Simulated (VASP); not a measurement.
Output of a VASP run:

File OSZICAR:
```
       N       E                     dE             d eps       ncg     rms          rms(c)
DAV:   1     0.206520797098E+03    0.20652E+03   -0.11966E+04  1600   0.151E+03
DAV:   2     0.235545785136E+00   -0.20629E+03   -0.20428E+03  1696   0.379E+02
DAV:   3    -0.230270339624E+02   -0.23263E+02   -0.22525E+02  2536   0.111E+02
DAV:   4    -0.236805060359E+02   -0.65347E+00   -0.65322E+00  1976   0.195E+01
DAV:   5    -0.237030465190E+02   -0.22540E-01   -0.22539E-01  2592   0.330E+00    0.149E+01
DAV:   6    -0.210272344705E+02    0.26758E+01   -0.41897E+01  2216   0.526E+01    0.115E+01
DAV:   7    -0.202105022482E+02    0.81673E+00   -0.21491E+01  2272   0.332E+01    0.589E+00
DAV:   8    -0.200068136633E+02    0.20369E+00   -0.43462E+00  2032   0.165E+01    0.314E+00
DAV:   9    -0.199226798132E+02    0.84134E-01   -0.67162E-01  2136   0.652E+00    0.552E-01
DAV:  10    -0.199239315189E+02   -0.12517E-02   -0.14238E-02  1768   0.106E+00    0.365E-01
DAV:  11    -0.199265548839E+02   -0.26234E-02   -0.15288E-02  2488   0.820E-01    0.373E-01
DAV:  12    -0.199241376649E+02    0.24172E-02   -0.17666E-02  2368   0.912E-01    0.677E-02
DAV:  13    -0.199242352618E+02   -0.97597E-04   -0.83824E-04  2048   0.222E-01    0.619E-02
DAV:  14    -0.199241778848E+02    0.57377E-04   -0.25018E-04  2176   0.119E-01    0.136E-02
DAV:  15    -0.199241762551E+02    0.16297E-05   -0.18923E-05  2104   0.271E-02    0.726E-03
DAV:  16    -0.199241760155E+02    0.23966E-06   -0.21030E-06  1376   0.916E-03
   1 F= -.20577831E+02 E0= -.20577837E+02  d E =-.205778E+02
       N       E                     dE             d eps       ncg     rms          rms(c)
DAV:   1    -0.199247495964E+02   -0.57334E-03   -0.31785E-02  1704   0.230E+00    0.200E-01
DAV:   2    -0.199242967997E+02    0.45280E-03   -0.20981E-03  1776   0.431E-01    0.104E-01
DAV:   3    -0.199241652212E+02    0.13158E-03   -0.80683E-04  2168   0.281E-01    0.509E-02
DAV:   4    -0.199241363567E+02    0.28864E-04   -0.38097E-04  2200   0.143E-01    0.271E-02
DAV:   5    -0.199241337807E+02    0.25760E-05   -0.66354E-05  2392   0.547E-02    0.159E-02
DAV:   6    -0.199241356197E+02   -0.18390E-05   -0.11054E-05  2416   0.236E-02    0.874E-03
DAV:   7    -0.199241358368E+02   -0.21714E-06   -0.33960E-07   920   0.519E-03
   2 F= -.20578088E+02 E0= -.20578128E+02  d E =-.256535E-03
       N       E                     dE             d eps       ncg     rms          rms(c)
DAV:   1    -0.199246539286E+02   -0.51831E-03   -0.39862E-02  1712   0.258E+00    0.222E-01
DAV:   2    -0.199240849183E+02    0.56901E-03   -0.26914E-03  1744   0.479E-01    0.118E-01
DAV:   3    -0.199239278705E+02    0.15705E-03   -0.10981E-03  2192   0.327E-01    0.604E-02
DAV:   4    -0.199238813547E+02    0.46516E-04   -0.54136E-04  2200   0.166E-01    0.310E-02
DAV:   5    -0.199238786097E+02    0.27450E-05   -0.81878E-05  2432   0.605E-02    0.178E-02
DAV:   6    -0.199238807822E+02   -0.21725E-05   -0.13898E-05  2464   0.264E-02    0.962E-03
DAV:   7    -0.199238810687E+02   -0.28652E-06   -0.43425E-07   968   0.591E-03
   3 F= -.20578171E+02 E0= -.20578247E+02  d E =-.339564E-03
```

**OUTCAR**
```
------------------------ aborting loop because EDIFF is reached ----------------------------------------
 Edisp (eV)   -0.65429
  FORCE on cell =-STRESS in cart. coord.  units (eV):
  Direction    XX          YY          ZZ          XY          YZ          ZX
  --------------------------------------------------------------------------------------
  Total       0.03329     0.03329     0.05246     0.00000    -0.00000     0.00000
  in kB       0.93959     0.93959     1.48053     0.00000    -0.00000     0.00000
  external pressure =        1.12 kB  Pullay stress =        0.00 kB
  volume of cell :       56.77
      direct lattice vectors                 reciprocal lattice vectors
     1.694780070 -2.935445556  0.000000000     0.295023531 -0.170331894  0.000000000
     1.694780070  2.935445556 -0.000000000     0.295023531  0.170331894 -0.000000000
     0.000000000  0.000000000  5.705317002     0.000000000  0.000000000  0.175275099
  FREE ENERGIE OF THE ION-ELECTRON SYSTEM (eV)
  ---------------------------------------------------
  free  energy   TOTEN  =       -20.5781706566 eV

  energy  without entropy=      -20.5783992049  energy(sigma->0) =      -20.57824684

 reached required accuracy - stopping structural energy minimisation
```
(Selected blocks of OUTCAR.)

**POSCAR**
```
TiS2
1
    1.6994690578    -2.9435671234    -0.0000000000
    1.6994690578     2.9435671234     0.0000000000
    0.0000000000     0.0000000000     5.6887049302
Ti S
1 2
Direct
  0.0000000000   0.0000000000   0.0000000000
  0.3333330000   0.6666670000   0.2495366584
  0.6666670000   0.3333330000   0.7504633416
```

Task: Reconstruct the remaining input files.

Result: One answer among several that fit: the input of the run itself, PBE GGA with D3 dispersion (zero damping), plane waves, VASP's PBE PAW potentials (set 64).

**INCAR**
```
ALGO  =  Normal
EDIFF  =  1E-6
EDIFFG  =  -0.02
ENCUT  =  520
GGA  =  PE
IBRION  =  2
ISIF  =  3
ISMEAR  =  1
IVDW  =  11
LASPH  =  .TRUE.
LCHARG  =  .FALSE.
LMAXMIX  =  4
LREAL  =  .FALSE.
LWAVE  =  .FALSE.
NELM  =  100
NSW  =  60
PREC  =  Accurate
SIGMA  =  0.1
SYSTEM  =  TiS2
```

KPOINTS:
```
Automatic
0
G
9 9 5
0 0 0
```

POTCAR, in this order: Ti_sv S (PBE.64 set). Program: vasp_std.

The compound is TiS2 in the 1T layered structure. This run relaxes it. Symmetry was kept, so distortions that lower it aren't found. The start is the result of an earlier pass.
